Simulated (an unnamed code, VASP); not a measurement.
# GaP in two plane-wave programs

Aim: how closely do two programs agree when they are given the same cell, functional and k mesh? The cell is generated by rule, not measured, and may not be a known phase. The structure shown is the end of the unnamed-code relaxation below.

Calculated with the unnamed code; plane waves, with VASP 6.6.1 beside it; r2SCAN.

The structure was built from a prototype and need not be the compound's stable phase.

### 1. Starting point

The structure is tetragonal, space group I-4m2 (No. 119). The conventional cell has a = 4.066 Å, b = 4.066 Å, c = 5.184 Å, α = 90.00°, β = 90.00°, γ = 90.00°. Ga has 4 P at 2.41 Å nearest. P has 4 Ga at 2.41 Å nearest. Farther neighbours are not listed.

Structure file:

```cif
data_structure
_symmetry_space_group_name_H-M 'I-4m2'
_symmetry_Int_Tables_number 119
_cell_length_a 4.0660
_cell_length_b 4.0660
_cell_length_c 5.1844
_cell_angle_alpha 90.000
_cell_angle_beta 90.000
_cell_angle_gamma 90.000
_cell_volume 85.71
loop_
_atom_site_label
_atom_site_type_symbol
_atom_site_symmetry_multiplicity
_atom_site_Wyckoff_symbol
_atom_site_fract_x
_atom_site_fract_y
_atom_site_fract_z
_atom_site_occupancy
Ga1 Ga 2 a 0.00000 0.00000 0.00000 1
P1 P 2 d 0.00000 0.50000 0.75000 1
```

### 2. The unnamed code: relaxation, r2SCAN

The unnamed code runs on its default PAW (the set named soft_2) files.

This run makes the geometry at which the two programs are then compared.

input.yaml

```yaml
crystal:
  lattice:
    - [4.066, 0.0, 0.0]
    - [0.0, 4.066, 0.0]
    - [0.0, 0.0, 5.3418653588]
  atoms:
    - { symbol: Ga, position: [0.0, 0.0, 0.0] }
    - { symbol: P, position: [0.5, 0.0, 0.25] }
    - { symbol: Ga, position: [0.5, 0.5, 0.5] }
    - { symbol: P, position: [0.0, 0.5, 0.75] }
kpoints:
  mp_grid: { grid: [6, 6, 4] }
scf:
  occupations: { method: fixed }
  max_iter: 120
hamiltonian:
  xc: r2scan
output: {}
relax:
  f_tol: 0.01
  max_steps: 40
  cell: { fix: [a, b, angles] }
```

Started as:

```
$ dft run input.yaml --threads 4 --pin off --max-ram 16384MiB --backend cpu --events-out ev --progress --plain --runs-dir out
```

Numbers of over 12 decimals in the logs are rounded to 6 here.

The log of the run:

```text
Engine: dft, x86_64-unknown-linux-gnu
Pseudopotentials: kind: paw
Pseudopotential: Ga, paw, valence charge 13, recommended cutoff 500 eV (meta_gga), Ga.paw
Pseudopotential: P, paw, valence charge 5, recommended cutoff 500 eV (meta_gga), P.paw
Functional definition: r2SCAN
  parameter k0 = 0.174
  parameter k1 = 0.065
  parameter a1 = 4.9479
  exchange = r2scan_x(k0 = k0, k1 = k1, a1 = a1)
  correlation = r2scan_c
Crystal: 4 atoms, lattice volume = 88.314 Å³
Basis set: ecut = 500 eV, 2275 PW (Γ), exchange–correlation on 120×120×160 points (64 copies of the dense FFT grid, shifted against one another)
Bands: 22, of which v1, the nominal top of the filled ones, is band 18 counted from 1 (17 counted from 0)
Symmetry: 16 space group operations
Space group: I-4m2 (ITA 119), of the structure as read, at distance tolerance 4.5e-5 Å
k-points: 30 of 144 (time reversal used)
Non-local potential: Ga, projectors of the file, l = 0: 2, l = 1: 2, l = 2: 3, l = 3: 1
Non-local potential: P, projectors of the file, l = 0: 2, l = 1: 2, l = 2: 2
PAW form: soft (Blöchl's): semilocal exchange-correlation on the pseudo side does not see the compensation charge
PAW frozen core: Ga, regenerated for the run's functional (the file was generated under x = pbe(κ = 0.804, μ = 0.219515), c = pbe(β = 0.066725))
PAW frozen core: P, regenerated for the run's functional (the file was generated under x = pbe(κ = 0.804, μ = 0.219515), c = pbe(β = 0.066725))
PAW one-centre angular grid: Ga, 590 points (default); XC on 160 Gauss nodes
PAW one-centre angular grid: P, 302 points (default); XC on 160 Gauss nodes
Initial density: superposition of atomic densities (neutral atoms: chi_scale 0, normalization atom), corrected by the library's trained network
Initial wavefunctions: pseudopotential atomic-orbital guess
Functional: x = r2scan, c = r2scan; τ floored in thin density (d = 2e-4 eV/Å³)
SCF iter   1: F=—  HF=-9100.726372 eV  |F-HF|=—  |Δ(HF+E_count)|=         —  Δρ=8.52e-3  dr2=3.61e-2  dr2_τ=1.03e-2  ethr=1.77e-3  ⟨swp⟩=4.9  Hψ=2742  notcnv=0  defer=51
preconditioner: auto → Resta (q_TF=auto, 2.349 Å⁻¹)  ε∞=3.7  [insulator: Δε(μ)=1.254 eV  Ē_g=14.407 eV  n_scr=18 (ndim 8)  ℏωp=23.7 eV  f_vac=0.021  ε∞_Penn≈3.7]
SCF iter   2: F=—  HF=-9100.736414 eV  |F-HF|=—  |Δ(HF+E_count)|=   1.00e-2  Δρ=2.15e-3  dr2=2.85e-3  dr2_τ=1.62e-4  ethr=1.00e-4  ⟨swp⟩=2.5  Hψ=1531  notcnv=0  defer=56
SCF iter   3: F=—  HF=-9100.735449 eV  |F-HF|=—  |Δ(HF+E_count)|=   9.65e-4  Δρ=1.94e-3  dr2=1.58e-3  dr2_τ=1.83e-5  ethr=7.91e-6  ⟨swp⟩=2.3  Hψ=1270  notcnv=0  defer=60
SCF iter   4: F=—  HF=-9100.735596 eV  |F-HF|=—  |Δ(HF+E_count)|=   1.46e-4  Δρ=2.98e-4  dr2=6.56e-5  dr2_τ=1.38e-6  ethr=4.40e-6  ⟨swp⟩=2.0  Hψ=720  notcnv=0  defer=60
SCF iter   5: F=—  HF=-9100.735610 eV  |F-HF|=—  |Δ(HF+E_count)|=   1.42e-5  Δρ=6.26e-5  dr2=4.39e-6  dr2_τ=2.10e-7  ethr=1.82e-7  ⟨swp⟩=2.0  Hψ=856  notcnv=0  defer=53
SCF iter   6: F=—  HF=-9100.735613 eV  |F-HF|=—  |Δ(HF+E_count)|=   2.92e-6  Δρ=8.33e-6  dr2=1.09e-7  dr2_τ=6.38e-9  ethr=1.22e-8  ⟨swp⟩=2.9  Hψ=1201  notcnv=0  defer=54
SCF iter   7: F=-9100.735613 eV  HF=-9100.735613 eV  |F-HF|=1.35e-9  |Δ(HF+E_count)|=   2.29e-8  Δρ=2.26e-6  dr2=4.45e-9  dr2_τ=5.06e-11  ethr=2.78e-10  ⟨swp⟩=4.6  Hψ=2438  notcnv=0
SCF 1 converged in 7 iterations: F = -9100.735613 eV  dr2 = 4.45e-9
  greatest PAW one-centre occupation: 0.994 electrons in one spin orbital (limit 2), on the Ga atom at site 2 (counted from 0), in its partial waves of l = 2
relax step   1: F+E_penalty+E_count = -9100.73561273 eV  Δ(F+E_penalty+E_count) = +0.000e0 eV  max|allowed force component| = 1.700e-16 eV/Å  Δτ_max = 0.0000 Å  P = -6.332 GPa  Ω = 88.314 Å³  fix = [a, b, alpha, beta, gamma]  reactions: a -8.014, b -8.014 GPa  (7 SCF iters, dr2 threshold 1.00e-7 eV, accepted)
[...]
relax step   2: F+E_penalty+E_count = -9100.76022121 eV  Δ(F+E_penalty+E_count) = -2.461e-2 eV  max|allowed force component| = 1.180e-16 eV/Å  Δτ_max = 0.0000 Å  P = -4.737 GPa  Ω = 85.967 Å³  energy of the carried Pulay correction = +5.796e-4 eV  fix = [a, b, alpha, beta, gamma]  reactions: a -6.959, b -6.959 GPa  (7 SCF iters, dr2 threshold 4.00e-7 eV, accepted)
[...]
relax step   3: F+E_penalty+E_count = -9100.76051388 eV  Δ(F+E_penalty+E_count) = -2.927e-4 eV  max|allowed force component| = 1.214e-16 eV/Å  Δτ_max = 0.0000 Å  P = -4.549 GPa  Ω = 85.711 Å³  energy of the carried Pulay correction = +6.440e-4 eV  fix = [a, b, alpha, beta, gamma]  reactions: a -6.828, b -6.828 GPa  (5 SCF iters, dr2 threshold 2.14e-7 eV, accepted)
[...]
relax step   4: F+E_penalty+E_count = -9100.75995536 eV  Δ(F+E_penalty+E_count) = +5.585e-4 eV  max|allowed force component| = 1.232e-16 eV/Å  Δτ_max = 0.0000 Å  P = -4.554 GPa  Ω = 85.711 Å³  fix = [a, b, alpha, beta, gamma]  reactions: a -6.830, b -6.830 GPa  stress off target by 1.40e-3 GPa on what of the cell is left free  SCF on the basis re-selected at this cell (its energy is not comparable with the rows above)  (6 SCF iters)
basis re-selected at this cell: Δ(F+E_penalty+E_count) = +5.585e-4 eV, ΔP = -0.005 GPa vs the last step (what re-selecting the basis moved, of the pressure what is left beyond the Pulay correction that the steps carried, after the strain that the cell walked since its last selection, with what the two solves' SCF thresholds leave and, on support functions, any second-order correction that the steps lacked; it is no m [...]
SCF converged after 6 iterations
Free energy (F): -9100.759955 eV
Harris-Foulkes:  -9100.759955 eV  (|F-HF|=9.09e-12)
Internal energy: -9100.759955 eV  (E = F + TS)
E sigma→0 (E₀):  -9100.759955 eV
Fermi energy:    6.531202 eV
--- Per-component energies (eV) ---
  E_band       = -155.793733
  E_kinetic    = 367.156659
  E_local      = -4475.132568  (includes V_loc(G=0)·N_el)
  E_nonlocal   = 921.014602
  E_hartree    = 2066.920477
  E_xc         = -239.898650
  E_vxc        = -246.758502  (∫ρ·V_xc dr)
  E_paw        = -5160.557185  (= ΣΔE_a)
  E_vpaw       = -867.838778  (= ΣTr[D̂ρ^β])
  E_aug_tail   = -0.000087  (compensation charges beyond the density's cutoff)
  E_vtau       = 11.924097  (kinetic-family band-sum trace: ∫τ·v_τ [+ j·A + Jᵃ·Aᵃ] dr)
  E_ewald      = -2578.775379
  E_core_change = -1.487824  (= ΣΔE_core)
  E_smearing   = -0.000000  (= −TS)
  E_closure    = -0.000000  (closes the sum)
  Σ components = -9100.759955   (vs F -9100.759955, Δ=0.00e0)
--- Forces (eV/Å), atoms counted from 1 ---
  atom   1  Ga    -0.00000000     0.00000000     0.00000000
  atom   2  P      0.00000000    -0.00000000     0.00000000
  atom   3  Ga    -0.00000000     0.00000000     0.00000000
  atom   4  P      0.00000000    -0.00000000     0.00000000
  max |Σ_I F_I| component: 1.01e-16 eV/Å
--- Stress (GPa, compression-positive) ---
       -6.830128       0.000000       0.000000
        0.000000      -6.830128      -0.000000
        0.000000      -0.000000      -0.001403
  P = ⅓ Tr σ = -4.5539 GPa (-45.539 kbar)
--- Relaxed structure (3 steps of the walk, 3 accepted, 1 SCFs on fresh bases) ---
  F+E_penalty+E_count = -9100.75995536 eV   max|allowed force component| = 1.232e-16 eV/Å   (the final SCF, on the basis selected at the relaxed cell)
  cell:  # Å, volume = 85.7107 Å³
    - [4.066, 0, 0]
    - [0, 4.066, 0]
    - [0, 0, 5.184422]
  atoms:
    - { symbol: Ga, position: [0, 0, 0] }
    - { symbol: P, position: [0.5, 0, 0.250000] }
    - { symbol: Ga, position: [0.5, 0.5, 0.500000] }
    - { symbol: P, position: [0, 0.5, 0.750000] }
```

Elapsed: 7.3 s, on 4 threads of Intel Xeon Platinum 8488C (Sapphire Rapids), shared host; peak memory 0.54 GiB.

### 3. VASP: single point, r2SCAN

The same cell, functional and mesh now go to VASP, with its own data sets.

Lines of VASP's logs that name or quote its potential files are left out.

INCAR

```
SYSTEM = GaP
PREC = Accurate
ENCUT = 550
EDIFF = 1E-06
NELM = 120
ISMEAR = 0
SIGMA = 0.01
LREAL = .FALSE.
ALGO = Normal
METAGGA = R2SCAN
LASPH = .TRUE.
NBANDS = 24
LORBIT = 11
LWAVE = .FALSE.
LCHARG = .FALSE.
ISIF = 2
GGA_COMPAT = .FALSE.
EFERMI = MIDGAP
LMIXTAU = .TRUE.
```

POSCAR

```
GaP
1.0
    4.0660000000      0.0000000000      0.0000000000
    0.0000000000      4.0660000000      0.0000000000
    0.0000000000      0.0000000000      5.1844220019
Ga P
2 2
Direct
    0.0000000000      0.0000000000      0.0000000000
    0.5000000000      0.5000000000      0.5000000000
    0.5000000000      0.0000000000      0.2500000000
    0.0000000000      0.5000000000      0.7500000000
```

KPOINTS

```
Automatic mesh
0
Gamma
6 6 4
0 0 0
```

PAW data sets: Ga_d and P (PBE family, release 64).

Started as:

```
$ mpirun -np 1 vasp_std
```

The log of the run:

```text
[banner, memory and clock lines left out]
running    1 mpi-ranks, on    1 nodes
 distrk:  each k-point on    1 cores,    1 groups
 distr:  one band on    1 cores,    1 groups

 POSCAR found type information on POSCAR GaP
 POSCAR found :  2 types and       4 ions
|                                                                             |
|               ----> ADVICE to this user running VASP <----                  |
|                                                                             |
|     You enforced a specific xc type in the INCAR file but a different       |
|     [... a line on the potential file left out ...]
|     I HOPE YOU KNOW WHAT YOU ARE DOING!                                     |
|                                                                             |

 LDA part: xc-table for (None), standard interpolation
 POSCAR, INCAR and KPOINTS ok, starting setup
 FFT: planning ... GRIDC
 FFT: planning ... GRID_SOFT
 FFT: planning ... GRID
 WAVECAR not read
 entering main loop
       N       E                     dE             d eps       ncg     rms          rms(c)
DAV:   1     0.211603292500E+03    0.21160E+03   -0.18728E+04  1512   0.230E+03
DAV:   2    -0.219339989587E+02   -0.23354E+03   -0.22637E+03  1584   0.479E+02
DAV:   3    -0.466149605317E+02   -0.24681E+02   -0.24529E+02  1776   0.123E+02
DAV:   4    -0.472955165925E+02   -0.68056E+00   -0.67997E+00  1792   0.223E+01
DAV:   5    -0.473107724855E+02   -0.15256E-01   -0.15252E-01  1816   0.292E+00    0.639E+00
DAV:   6    -0.437860070065E+02    0.35248E+01   -0.15636E+00  1976   0.195E+01    0.408E+00
DAV:   7    -0.418875700054E+02    0.18984E+01   -0.61755E-01  1544   0.718E+00    0.215E+00
DAV:   8    -0.430429218627E+02   -0.11554E+01   -0.94988E-01  1552   0.573E+00    0.731E-01
DAV:   9    -0.425260613026E+02    0.51686E+00   -0.10937E-01  1520   0.316E+00    0.569E-01
DAV:  10    -0.427374464647E+02   -0.21139E+00   -0.78891E-02  1480   0.218E+00    0.372E-01
DAV:  11    -0.426980418079E+02    0.39405E-01   -0.11725E-01  1448   0.257E+00    0.816E-02
DAV:  12    -0.427146600347E+02   -0.16618E-01   -0.86828E-03  1696   0.768E-01    0.169E-01
DAV:  13    -0.427113936295E+02    0.32664E-02   -0.16007E-02  1488   0.940E-01    0.168E-01
DAV:  14    -0.427109650718E+02    0.42856E-03   -0.28759E-03  1608   0.502E-01    0.606E-02
DAV:  15    -0.427183642459E+02   -0.73992E-02   -0.56319E-03  1472   0.673E-01    0.977E-02
DAV:  16    -0.427183536280E+02    0.10618E-04   -0.11475E-04  1776   0.895E-02    0.858E-02
DAV:  17    -0.427183702204E+02   -0.16592E-04   -0.22454E-05  1432   0.311E-02    0.804E-02
DAV:  18    -0.427184097064E+02   -0.39486E-04   -0.24662E-05  1792   0.339E-02    0.567E-02
DAV:  19    -0.427184530706E+02   -0.43364E-04   -0.14933E-05  1496   0.278E-02    0.371E-02
DAV:  20    -0.427184567789E+02   -0.37083E-05   -0.42299E-06  1504   0.187E-02    0.142E-02
DAV:  21    -0.427184555663E+02    0.12126E-05   -0.14878E-06  1040   0.991E-03    0.410E-03
DAV:  22    -0.427184622117E+02   -0.66454E-05   -0.54029E-06  1416   0.179E-02    0.292E-03
DAV:  23    -0.427184638893E+02   -0.16777E-05   -0.17054E-06  1120   0.937E-03    0.256E-03
DAV:  24    -0.427184638099E+02    0.79461E-07   -0.23270E-07   808   0.434E-03
   1 F= -.42718464E+02 E0= -.42718464E+02  d E =0.000000E+00
```

Hardware: 1 MPI rank of Intel Xeon 6975P-C (Granite Rapids), shared host.

From OUTCAR (step 3):

```text
ion  position               nearest neighbor table
   1  0.000  0.000  0.000-   3 2.41   4 2.41   4 2.41   3 2.41
   2  0.500  0.500  0.500-   3 2.41   4 2.41   3 2.41   4 2.41
   3  0.500  0.000  0.250-   1 2.41   2 2.41   2 2.41   1 2.41
   4  0.000  0.500  0.750-   1 2.41   2 2.41   1 2.41   2 2.41

  LATTYP: Found a simple tetragonal cell.
 ALAT       =     4.0660000000
 C/A-ratio  =     1.2750668967

 Subroutine GETGRP returns: Found  8 space group operations
 (whereof  8 operations were pure point group operations)

The static configuration has the point symmetry D_2d.

 Found     30 irreducible k-points:

   k-points           NKPTS =     30   k-points in BZ     NKDIM =     30   number of bands    NBANDS=     24

   dimension x,y,z NGX =    32 NGY =   32 NGZ =   40
   dimension x,y,z NGXF=    64 NGYF=   64 NGZF=   80

   ENCUT  =  550.0 eV  40.42 Ry    6.36 a.u.   7.78  7.78  9.91*2*pi/ulx,y,z

   NELECT =      36.0000    total number of electrons

 k-points in reciprocal lattice and weights: Automatic mesh
   0.00000000  0.00000000  0.00000000       0.007
   0.16666667  0.00000000  0.00000000       0.028
   0.33333333  0.00000000  0.00000000       0.028
   0.50000000  0.00000000  0.00000000       0.014
   0.16666667  0.16666667  0.00000000       0.028
   0.33333333  0.16666667  0.00000000       0.056
   0.50000000  0.16666667  0.00000000       0.028
   0.33333333  0.33333333  0.00000000       0.028
   0.50000000  0.33333333  0.00000000       0.028
[...]
0.50000000  0.33333333  0.50000000       0.028
   0.50000000  0.50000000  0.50000000       0.007

 average (electrostatic) potential at core
       1 -70.7187       2 -70.7187       3 -86.9832       4 -86.9832

 E-fermi :   4.7350

 k-point     1 :       0.0000    0.0000    0.0000
  band No.  band energies     occupation
    ...
     14       0.8698      2.00000
     15       0.8698      2.00000
     16       3.7285      2.00000
     17       3.7285      2.00000
     18       4.2281      2.00000
     19       5.3853      0.00000
     20       5.5143      0.00000
     21       5.6705      0.00000
     22       7.9974      0.00000
     23       8.2563      0.00000
    ...

 k-point     2 :       0.1667    0.0000    0.0000
  band No.  band energies     occupation
    ...
     14       0.3796      2.00000
     15       1.0551      2.00000
     16       2.1644      2.00000
     17       3.5646      2.00000
     18       3.5979      2.00000
     19       5.6375      0.00000
     20       6.6223      0.00000
     21       6.8749      0.00000
     22       8.4607      0.00000
     23       8.5009      0.00000
    ...

 k-point     3 :       0.3333    0.0000    0.0000
  band No.  band energies     occupation
    ...
     14       0.1969      2.00000
     15       0.2771      2.00000
     16       1.5760      2.00000
     17       2.2793      2.00000
     18       3.0605      2.00000
     19       6.1545      0.00000
     20       7.0057      0.00000
     21       9.0720      0.00000
     22       9.4147      0.00000
     23       9.5447      0.00000
    ...

  Total       -3.6798777     -3.6798777     -0.0140145      0.0000000      0.0000000      0.0000000
  in kB      -68.7873964    -68.7873964     -0.2619715      0.0000000      0.0000000      0.0000000
  external PRESSURE =     -45.9455881 kB  Pullay stress =       0.0000000 kB

  energy-cutoff  :      550.00
  volume of cell :       85.71
      direct lattice vectors                 reciprocal lattice vectors
     4.066000000  0.000000000  0.000000000     0.245941958  0.000000000  0.000000000
     0.000000000  4.066000000  0.000000000     0.000000000  0.245941958  0.000000000
     0.000000000  0.000000000  5.184422002     0.000000000  0.000000000  0.192885533

 POSITION                                       TOTAL-FORCE (eV/Angst)
 -----------------------------------------------------------------------------------
      0.00000      0.00000      0.00000        -0.000000      0.000000      0.000000
      2.03300      2.03300      2.59221         0.000000     -0.000000     -0.000000
      2.03300      0.00000      1.29611        -0.000000      0.000000      0.000000
      0.00000      2.03300      3.88832        -0.000000     -0.000000      0.000000
 -----------------------------------------------------------------------------------
    total drift:                                0.000000      0.000000     -0.000000

  FREE ENERGIE OF THE ION-ELECTRON SYSTEM (eV)
  ---------------------------------------------------
  free  energy   TOTEN  =       -42.7184638099 eV

  energy  without entropy=      -42.7184638099  energy(sigma->0) =      -42.71846381

 total charge
# of ion       s       p       d       tot
------------------------------------------
    1        0.827   0.777  10.005  11.610
    2        0.827   0.777  10.005  11.610
    3        1.013   1.501   0.000   2.514
    4        1.013   1.501   0.000   2.514
--------------------------------------------------
tot          3.680   4.557  20.011  28.248

[... 3 further parts left out ...]
```

The run ends at a pressure of -4.59 GPa.

### 4. Side by side

Known differences besides the potentials themselves: VASP keeps PBE cores, the unnamed code makes them for the functional; fixed occupations in the unnamed code, narrow Gaussian smearing in VASP; the cutoff is 500 eV in the unnamed code and 550 eV in VASP; the unnamed code's pressure holds a Pulay correction, VASP's none. Total energies have different zeros and are not compared.

Both answers:

```csv
quantity,unnamed code,VASP,difference
pressure (GPa),-4.55,-4.59,+0.04
gap on the k mesh (eV),1.007,1.014,-0.007
```

A gap on the mesh is an upper bound, since the band edges may lie between its points.

### 5. Summary of results

| Quantity | Value |
| --- | --- |
| difference in gap on the k mesh (single point, r2SCAN) | -0.0070 eV |

**Reading.** The difference in gap on the k mesh is -0.0070 eV (single point, r2SCAN), within the 0.08 eV picked in this series as the mark of a large difference. Such differences can come from data sets, numerical settings and the points named under the comparisons, not from the functional's error against experiment.

[Lines on the potential files, build, host, timing and source positions are cut from VASP's logs without a mark.]

[Logs are printed without paths, hosts, clocks, repeated set-up lines and the standing remarks that a program may print on its own settings, such as how far it seeks lower states.]

[Hosts, paths, dates, database ids (printed as entryN), source tags and the programs' standing remarks are cut or masked in the printed files.]

[VASP runs that did not converge can be left out without a line of their own.]
